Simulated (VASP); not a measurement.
Calculation: LDA (Ceperley-Alder, Perdew-Zunger), VASP's LDA PAW potentials (set 64) (plane waves; VASP 6.6.1).

The input files of a VASP run:

INCAR:
```
ALGO = Normal
EDIFF = 1E-6
EDIFFG = -0.02
ENCUT = 620
IBRION = 2
ISIF = 3
ISMEAR = 1
LASPH = .True.
LCHARG = .False.
LMAXMIX = 4
LREAL = .False.
LWAVE = .False.
NELM = 100
NSW = 40
PREC = Accurate
PSTRESS = 50
SIGMA = 0.1
SYSTEM = SnO
```

### KPOINTS
```
Regular mesh
0
gamma
8 8 7
0 0 0
```

POSCAR:
```
SnO
1.0
  3.7053557690   0.0000000000   0.0000000000
  0.0000000000   3.7053557690   0.0000000000
  0.0000000000   0.0000000000   4.3899925689
Sn O
2 2
Cart
  1.8526778845   0.0000000000   3.2349776523
  3.7053557690   1.8526778845   1.1550149166
  1.8526778845   1.8526778845   0.0000000000
  0.0000000000   0.0000000000   0.0000000000
```

POTCAR, in this order: Sn_d O (LDA.64 set). Program: vasp_std.

Unless said otherwise, spin-orbit coupling is left out, though it shifts the bands of the heavy elements here.

Task: What does the run give for the energy per atom (σ→0), band gap (on the k-mesh)?

Result: 
```json
{
  "energy per atom (σ→0)": "-6.414 eV/atom",
  "band gap (on the k-mesh)": "none (metal, semimetal or under 0.01 eV)"
}
```

File OSZICAR:
```
...
DAV:   8    -0.256766251317E+02    0.25898E-01   -0.51674E-01  4416   0.551E+00    0.974E-01
DAV:   9    -0.256536700710E+02    0.22955E-01   -0.14387E-01  4576   0.420E+00    0.216E-01
DAV:  10    -0.256548434397E+02   -0.11734E-02   -0.14946E-02  4264   0.119E+00    0.160E-01
DAV:  11    -0.256542203181E+02    0.62312E-03   -0.32452E-03  4448   0.634E-01    0.227E-02
DAV:  12    -0.256542655925E+02   -0.45274E-04   -0.50323E-04  3096   0.141E-01    0.295E-02
DAV:  13    -0.256542587376E+02    0.68550E-05   -0.43657E-05  4400   0.798E-02    0.453E-03
DAV:  14    -0.256542589936E+02   -0.25601E-06   -0.30877E-06  2968   0.189E-02
   1 F= -.23773284E+02 E0= -.23773056E+02  d E =-.237733E+02
```

The compound is SnO in the litharge structure. It was relaxed first under an external pressure of 5 GPa.
